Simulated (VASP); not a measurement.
Computed with PBE GGA, VASP's PBE PAW potentials (set 64) (plane waves; VASP).

The input files of a VASP run:

INCAR:
```
SYSTEM = SiNi
PREC = Accurate
ENCUT = 300
EDIFF = 1E-6
NELM = 100
ALGO = Normal
LREAL = .FALSE.
LASPH = .TRUE.
ISMEAR = -1
SIGMA = 0.1
GGA = PE
LMAXMIX = 4
LWAVE = .FALSE.
LCHARG = .FALSE.
ISIF = 2
```

File KPOINTS:
```
Automatic mesh
0
Gamma
5 8 5
0 0 0
```

### POSCAR
```
SiNi
1.0
  5.0567050000   0.0000000000   0.0000000000
  0.0000000000   3.2664990000   0.0000000000
  0.0000000000   0.0000000000   5.4778790000
Si Ni
4 4
Direct
  0.8210900000   0.7500000000   0.5823200000
  0.1789100000   0.2500000000   0.4176800000
  0.6789100000   0.2500000000   0.0823200000
  0.3210900000   0.7500000000   0.9176800000
  0.5079500000   0.2500000000   0.6885200000
  0.4920500000   0.7500000000   0.3114800000
  0.9920500000   0.7500000000   0.1885200000
  0.0079500000   0.2500000000   0.8114800000
```

POTCAR, in this order: Si Ni (PBE.64 set). Program: vasp_std.

At this cut-off the stress carries a Pulay error, which pulls relaxed volumes low.

Question: Estimate the energy per atom (σ→0), pressure, largest force, band gap (on the k-mesh).

Answer: 
| Property | Result |
|---|---|
| energy per atom (σ→0) | -5.907 eV/atom |
| band gap (on the k-mesh) | none (metal, semimetal or under 0.01 eV) |
| pressure | 159.2 kbar |
| largest force | 0.00482 Ha/bohr |

File OSZICAR:
```
...
DAV:   9    -0.472881185532E+02    0.17964E+00   -0.89220E-01  3871   0.124E+01    0.877E-01
DAV:  10    -0.472880761552E+02    0.42398E-04   -0.39275E-02  3439   0.173E+00    0.517E-01
DAV:  11    -0.472861083773E+02    0.19678E-02   -0.10039E-02  4571   0.124E+00    0.155E-01
DAV:  12    -0.472859962718E+02    0.11211E-03   -0.43486E-04  3439   0.141E-01    0.857E-02
DAV:  13    -0.472859586827E+02    0.37589E-04   -0.14113E-04  4667   0.874E-02    0.281E-02
DAV:  14    -0.472859589519E+02   -0.26913E-06   -0.13913E-05  3455   0.347E-02    0.709E-03
DAV:  15    -0.472859591515E+02   -0.19963E-06   -0.11091E-06  1803   0.126E-02
   1 F= -.47285959E+02 E0= -.47252449E+02  d E =-.670206E-01
```

The structure is orthorhombic NiSi (Pnma) from a computed database, with its cell scaled to a compressed volume, hence the high pressure. The cell was not relaxed at this level. The run is not spin-polarised, so no magnetic state was tried.
